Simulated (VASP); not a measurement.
## Si6F: relaxation of the atoms with PBE

Slab: Si6F, a slab with vacuum.

```
Si F
1.0
     3.84000    0.00000    0.00000
    -1.92000    3.32554    0.00000
     0.00000    0.00000   33.68400
Si F
12 2
Direct
  0.00000 0.00000 0.25561
  0.33333 0.66667 0.27889
  0.33333 0.66667 0.34871
  0.66667 0.33333 0.37199
  0.66667 0.33333 0.44181
  0.00000 0.00000 0.46509
  0.00000 0.00000 0.53491
  0.33333 0.66667 0.55819
  0.33333 0.66667 0.62801
  0.66667 0.33333 0.65129
  0.66667 0.33333 0.72111
  0.00000 0.00000 0.74439
  0.00000 0.00000 0.79219
  0.00000 0.00000 0.20781
```

```yaml
Program: VASP 6.6.1
Task: relaxation of the atoms
Functional: PBE
Potentials_or_basis: VASP PAW PBE potentials, release 64 (Si, F)
Cutoff: 400 eV
k_mesh: 6 × 6 × 1
Occupations: gaussian, width 0.05 eV
Spin: no spin polarisation
Further_INCAR_settings: ALGO = Normal; EDIFF = 1e-07; IBRION = 2; EDIFFG = -0.005; NSW = 60
```

- Energy gained by relaxing: 1.2 meV/atom
- Ionic steps: 26
- Band gap on the k mesh: 0.77 eV, indirect (least direct gap 1.53 eV)

Forces on the atoms (eV/Å):
```
Si   0.000  0.000  0.000
Si   0.000  0.000 -0.001
Si   0.000  0.000  0.000
Si   0.000  0.000  0.002
Si   0.000  0.000  0.001
Si   0.000  0.000 -0.003
Si   0.000  0.000  0.003
Si   0.000  0.000 -0.001
Si   0.000  0.000 -0.002
Si   0.000  0.000  0.000
Si   0.000  0.000  0.001
Si   0.000  0.000  0.000
F    0.000  0.000  0.001
F    0.000  0.000 -0.001
```

Step by step:
```csv
step,energy change (eV),largest force (eV/Å),pressure (GPa)
1,0.0000,0.5859,0.42
2,0.0263,1.0743,-0.04
3,-0.0100,0.1383,0.25
4,-0.0112,0.0518,0.27
5,-0.0114,0.0707,0.28
6,-0.0119,0.0371,0.28
7,-0.0124,0.0577,0.27
8,-0.0128,0.0442,0.26
9,-0.0136,0.0904,0.22
10,-0.0138,0.1895,0.14
11,-0.0140,0.1517,0.17
12,-0.0142,0.1384,0.17
13,-0.0147,0.0980,0.17
14,-0.0153,0.0800,0.16
15,-0.0153,0.0904,0.15
16,-0.0157,0.0798,0.14
17,-0.0166,0.0478,0.09
18,-0.0166,0.0937,0.00
19,-0.0168,0.0465,0.04
20,-0.0170,0.0377,0.04
21,-0.0172,0.0424,0.02
22,-0.0173,0.0270,0.00
23,-0.0174,0.0395,-0.02
24,-0.0175,0.0102,-0.02
25,-0.0175,0.0068,-0.02
26,-0.0175,0.0027,-0.02
```

Final structure:
```yaml
crystal:
  lattice:
    - [3.84000, 0.00000, 0.00000]
    - [-1.92000, 3.32554, 0.00000]
    - [0.00000, 0.00000, 33.68400]
  atoms:
    - { symbol: Si, position: [0.00000, 0.00000, 0.25434] }
    - { symbol: Si, position: [0.33333, 0.66667, 0.27706] }
    - { symbol: Si, position: [0.33333, 0.66667, 0.34735] }
    - { symbol: Si, position: [0.66667, 0.33333, 0.37101] }
    - { symbol: Si, position: [0.66667, 0.33333, 0.44122] }
    - { symbol: Si, position: [0.00000, 0.00000, 0.46489] }
    - { symbol: Si, position: [0.00000, 0.00000, 0.53511] }
    - { symbol: Si, position: [0.33333, 0.66667, 0.55878] }
    - { symbol: Si, position: [0.33333, 0.66667, 0.62899] }
    - { symbol: Si, position: [0.66667, 0.33333, 0.65265] }
    - { symbol: Si, position: [0.66667, 0.33333, 0.72294] }
    - { symbol: Si, position: [0.00000, 0.00000, 0.74566] }
    - { symbol: F, position: [0.00000, 0.00000, 0.79393] }
    - { symbol: F, position: [0.00000, 0.00000, 0.20607] }
```

Levels at points of the mesh, in eV from the valence-band top:
| k point | band 27 | band 28 | band 29 | band 30 | band 31 | band 32 | band 33 | band 34 | band 35 | band 36 |
| --- | --- | --- | --- | --- | --- | --- | --- | --- | --- | --- |
| (0.00, 0.00, 0.00) | -0.42 | -0.11 | -0.11 | 0.00 | 0.00 | 1.53 | 1.55 | 1.74 | 1.90 | 2.23 |
| (0.50, 0.00, 0.00) | -2.18 | -1.75 | -1.64 | -1.35 | -1.21 | 0.77 | 0.97 | 1.04 | 1.36 | 1.70 |

Run time: 18 min on 1 thread of Intel(R) Xeon(R) 6975P-C (Granite Rapids) (shared host), peak memory 0.46 GiB.

Caveat: the cutoff is under 1.25 times the usual one of these potentials, so pressure, stress and relaxed cells hold a basis-set (Pulay) error. Expect the measured gap to be larger: semilocal functionals such as PBE lack the derivative discontinuity.
